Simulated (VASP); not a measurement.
Method: LDA (Ceperley-Alder, Perdew-Zunger), VASP's LDA PAW potentials (set 64) (plane waves; VASP 6.6.1).

VASP input:

**POSCAR**
```
Mg2Ge
1.0
  0.0000000000   3.1358304111   3.1358304111
  3.1358304111   0.0000000000   3.1358304111
  3.1358304111   3.1358304111   0.0000000000
Mg Ge
2 1
Cartesian
  1.5679152056   1.5679152056   1.5679152056
  4.7037456167   4.7037456167   4.7037456167
  0.0000000000   0.0000000000   0.0000000000
```

### INCAR
```
SYSTEM = Mg2Ge
PREC = Accurate
ENCUT = 520
EDIFF = 1E-7
NELM = 100
ALGO = Normal
LREAL = .FALSE.
LASPH = .TRUE.
ISMEAR = -5
LMAXMIX = 4
LWAVE = .FALSE.
LCHARG = .TRUE.
LORBIT = 11
NEDOS = 601
ISIF = 2
```

KPOINTS:
```
Automatic mesh
0
gamma
  7 7 7
```

POTCAR, in this order: Mg Ge_d (LDA.64 set). Program: vasp_std.

Question: What does the run give for the energy per atom (σ→0)?

Answer: 
```json
{
  "energy per atom (σ→0)": "-3295 meV/atom"
}
```

**OSZICAR**
```
...
DAV:   7    -0.988730507544E+01    0.10200E+00   -0.29878E-01   655   0.374E+00    0.534E-01
DAV:   8    -0.988427370164E+01    0.30314E-02   -0.16234E-02   625   0.220E+00    0.118E-01
DAV:   9    -0.988393710858E+01    0.33659E-03   -0.12058E-03   630   0.701E-01    0.225E-02
DAV:  10    -0.988393177759E+01    0.53310E-05   -0.52062E-05   605   0.724E-02    0.728E-03
DAV:  11    -0.988393296346E+01   -0.11859E-05   -0.50228E-06   630   0.287E-02    0.297E-03
DAV:  12    -0.988393262892E+01    0.33454E-06   -0.12144E-06   640   0.119E-02    0.546E-04
DAV:  13    -0.988393263600E+01   -0.70859E-08   -0.59891E-08   403   0.188E-03
   1 F= -.98839326E+01 E0= -.98839326E+01  d E =0.000000E+00
```

The compound is Mg2Ge in the antifluorite structure. It was relaxed first, which changed the volume by -5 %.
